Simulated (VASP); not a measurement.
Level of theory: LDA (Ceperley-Alder, Perdew-Zunger), VASP's LDA PAW potentials (set 64) (plane waves; VASP 6.6.1).

Input for VASP

**POSCAR**
```
GaAs
1
    0.0000000000     2.5358643602     2.5358643602
    2.5358643602     0.0000000000     2.5358643602
    2.5358643602     2.5358643602     0.0000000000
Ga As
1 1
Direct
  0.0000000000   0.0000000000   0.0000000000
  0.2500000000   0.2500000000   0.2500000000
```

### KPOINTS
```
Automatic mesh
0
Gamma
9 9 9
0 0 0
```

INCAR:
```
! general
SYSTEM  = GaAs
PREC    = Accurate
ENCUT   = 500
LREAL   = .FALSE.   ! projection in real space or not
LASPH   = .TRUE.   ! aspherical one-centre terms

! electronic loop
EDIFF   = 1E-6
NELM    = 100
ALGO    = Normal
LMAXMIX = 4

! smearing
ISMEAR  = 0   ! Gaussian
SIGMA   = 0.05

! ions
IBRION  = 2   ! conjugate gradients
NSW     = 40
ISIF    = 3   ! ions, shape and volume
EDIFFG  = -0.02
PSTRESS = 450

! output
LWAVE   = .FALSE.
LCHARG  = .FALSE.
```

POTCAR, in this order: Ga_d As (LDA.64 set). Program: vasp_std.

Output of the run:

OSZICAR:
```
       N       E                     dE             d eps       ncg     rms          rms(c)
DAV:   1     0.772714808895E+02    0.77271E+02   -0.91833E+03   955   0.209E+03
DAV:   2    -0.313700568261E+01   -0.80408E+02   -0.76997E+02   955   0.334E+02
DAV:   3    -0.872494445303E+01   -0.55879E+01   -0.55571E+01  1148   0.732E+01
DAV:   4    -0.880543652880E+01   -0.80492E-01   -0.80469E-01  1026   0.939E+00
DAV:   5    -0.880675845054E+01   -0.13219E-02   -0.13219E-02  1120   0.108E+00    0.449E+00
DAV:   6    -0.850311436825E+01    0.30364E+00   -0.32103E-01  1420   0.143E+01    0.270E+00
DAV:   7    -0.841749944080E+01    0.85615E-01   -0.16767E-01  1191   0.409E+00    0.588E-01
DAV:   8    -0.841513414644E+01    0.23653E-02   -0.14442E-02  1040   0.176E+00    0.303E-01
DAV:   9    -0.841493724336E+01    0.19690E-03   -0.10506E-03  1098   0.304E-01    0.405E-02
DAV:  10    -0.841491637656E+01    0.20867E-04   -0.10067E-04  1279   0.204E-01    0.162E-02
DAV:  11    -0.841491910923E+01   -0.27327E-05   -0.12198E-05  1033   0.564E-02    0.577E-03
DAV:  12    -0.841491886509E+01    0.24414E-06   -0.91052E-07   640   0.150E-02
   1 F= 0.74538725E+00 E0= 0.74538725E+00  d E =0.745387E+00
       N       E                     dE             d eps       ncg     rms          rms(c)
DAV:   1    -0.838642173531E+01    0.28497E-01   -0.21089E-02  1210   0.373E+00    0.244E-01
DAV:   2    -0.838505082727E+01    0.13709E-02   -0.24174E-03  1135   0.164E+00    0.107E-01
DAV:   3    -0.838472346090E+01    0.32737E-03   -0.27748E-04  1195   0.468E-01    0.275E-02
DAV:   4    -0.838468521230E+01    0.38249E-04   -0.39432E-05  1159   0.979E-02    0.682E-03
DAV:   5    -0.838468252159E+01    0.26907E-05   -0.11137E-06   590   0.186E-02    0.306E-03
DAV:   6    -0.838468218302E+01    0.33857E-06   -0.62542E-07   455   0.113E-02
   2 F= 0.74552050E+00 E0= 0.74552050E+00  d E =0.133243E-03
       N       E                     dE             d eps       ncg     rms          rms(c)
DAV:   1    -0.840802042390E+01   -0.23338E-01   -0.11532E-02  1205   0.278E+00    0.180E-01
DAV:   2    -0.840727592949E+01    0.74449E-03   -0.13031E-03  1140   0.117E+00    0.790E-02
DAV:   3    -0.840709688362E+01    0.17905E-03   -0.15628E-04  1200   0.352E-01    0.200E-02
DAV:   4    -0.840707620539E+01    0.20678E-04   -0.21681E-05  1196   0.748E-02    0.502E-03
DAV:   5    -0.840707474028E+01    0.14651E-05   -0.61566E-07   485   0.143E-02    0.226E-03
DAV:   6    -0.840707454550E+01    0.19479E-06   -0.37297E-07   455   0.919E-03
   3 F= 0.74536936E+00 E0= 0.74536936E+00  d E =-.178985E-04
```

File OUTCAR:
```
------------------------ aborting loop because EDIFF is reached ----------------------------------------
  FORCE on cell =-STRESS in cart. coord.  units (eV):
  Direction    XX          YY          ZZ          XY          YZ          ZX
  --------------------------------------------------------------------------------------
  Total        9.1488829      9.1488829      9.1488829      0.0000000      0.0000000     -0.0000000
  in kB      449.8249149    449.8249149    449.8249149      0.0000000      0.0000000     -0.0000000
  external PRESSURE =      -0.1750851 kB  Pullay stress =     450.0000000 kB
  volume of cell :       32.59
      direct lattice vectors                 reciprocal lattice vectors
    -0.000000000  2.535138648  2.535138648    -0.197227872  0.197227872  0.197227872
     2.535138648 -0.000000000  2.535138648     0.197227872 -0.197227872  0.197227872
     2.535138648  2.535138648  0.000000000     0.197227872  0.197227872 -0.197227872
  FREE ENERGIE OF THE ION-ELECTRON SYSTEM (eV)
  ---------------------------------------------------
  free  energy   TOTEN  =        -8.4070745455 eV

  energy  without entropy=       -8.4070745455  energy(sigma->0) =       -8.40707455
  enthalpy is  TOTEN    =         0.7453693550 eV   P V=        9.1524439005

 reached required accuracy - stopping structural energy minimisation
```
(Selected blocks of OUTCAR.)

File CONTCAR:
```
GaAs
   1.00000000000000
    -0.0000000000000000    2.5351386484447715    2.5351386484447715
     2.5351386484447715   -0.0000000000000000    2.5351386484447715
     2.5351386484447715    2.5351386484447715    0.0000000000000000
  Ga              As
     1     1
Direct
     0.0000000000000000    0.0000000000000000    0.0000000000000000
     0.2500000000000000    0.2500000000000000    0.2500000000000000
```

The compound is GaAs in the zinc blende structure. This run relaxes it under an external pressure of 45 GPa. Symmetry was kept, so distortions that lower it aren't found. Real GaAs turns into denser phases well below this pressure, so the relaxed cell is a hypothetical, compressed zinc blende crystal and not the stable phase.
